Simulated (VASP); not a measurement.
Here is the system:

```xyz
12
Lattice="3.0954 0.0000 0.0000 0.0000 4.3775 0.0000 0.0000 0.0000 24.2435" Properties=species:S:1:pos:R:3 pbc="T T T"
Nb     0.0000     0.0000     8.2525
Nb     1.5477     2.1888     9.8002
Nb     0.0000     0.0000    11.3479
Nb     1.5477     2.1888    12.8956
Nb     0.0000     0.0000    14.4433
Nb     1.5477     2.1888    15.9910
N      1.5477     0.0000     9.8002
N      0.0000     2.1888     8.2525
N      1.5477     0.0000    12.8956
N      0.0000     2.1888    11.3479
N      1.5477     0.0000    15.9910
N      0.0000     2.1888    14.4433
```

Computed with PBEsol GGA, VASP's PBE PAW potentials (set 64) (plane waves; VASP 6.6.1). Run with PREC = Normal, EDIFF = 1E-5, 450 eV cut-off, 9×6×1 Γ-centred mesh, first-order Methfessel-Paxton smearing of 0.10 eV, potentials Nb_sv N.

The cell is held fixed and only the ions move. The pressures are averaged over the whole cell, vacuum included.

### Question
The ions are relaxed. What does this cell relax into?

### Answer

```xyz
12
Lattice="3.0954 0.0000 0.0000 0.0000 4.3775 0.0000 0.0000 0.0000 24.2435" Properties=species:S:1:pos:R:3 pbc="T T T"
Nb     0.0000     0.0000     8.4647
Nb     1.5477     2.1888     9.6041
Nb     0.0000     0.0000    11.4546
Nb     1.5477     2.1888    12.7889
Nb     0.0000     0.0000    14.6394
Nb     1.5477     2.1888    15.7788
N      1.5477     0.0000     9.8401
N      0.0000     2.1888     8.1831
N      1.5477     0.0000    12.9809
N      0.0000     2.1888    11.2626
N      1.5477     0.0000    16.0604
N      0.0000     2.1888    14.4034
```

### Question
How much energy does the relaxation gain?

### Answer
The energy (σ→0) changes by -75.6 meV/atom, in 14 ionic steps.

| step | E(σ→0) (eV) | max force (eV/Å) | pressure (GPa) | volume (Å³) |
|---|---|---|---|---|
| 1 | -126.5580 | 2.430 | -4.80 | 328.50 |
| 2 | -127.1289 | 0.870 | -3.20 | 328.50 |
| 3 | -127.1794 | 1.169 | -1.57 | 328.50 |
| 4 | -127.1986 | 0.787 | -2.35 | 328.50 |
| 5 | -127.2005 | 0.759 | -2.19 | 328.50 |
| 6 | -127.2975 | 0.531 | -1.80 | 328.50 |
| 7 | -127.3118 | 0.669 | -1.56 | 328.50 |
| 8 | -127.3998 | 0.481 | -1.96 | 328.50 |
| 9 | -127.4414 | 0.466 | -2.34 | 328.50 |
| 10 | -127.4621 | 0.177 | -2.29 | 328.50 |
| 11 | -127.4641 | 0.101 | -2.31 | 328.50 |
| 12 | -127.4649 | 0.043 | -2.21 | 328.50 |
| 13 | -127.4650 | 0.036 | -2.21 | 328.50 |
| 14 | -127.4652 | 0.027 | -2.26 | 328.50 |

The cell is a thin slab with vacuum, built from NbN (rock salt, the cubic δ form, which competes with hexagonal ones): (110) face.
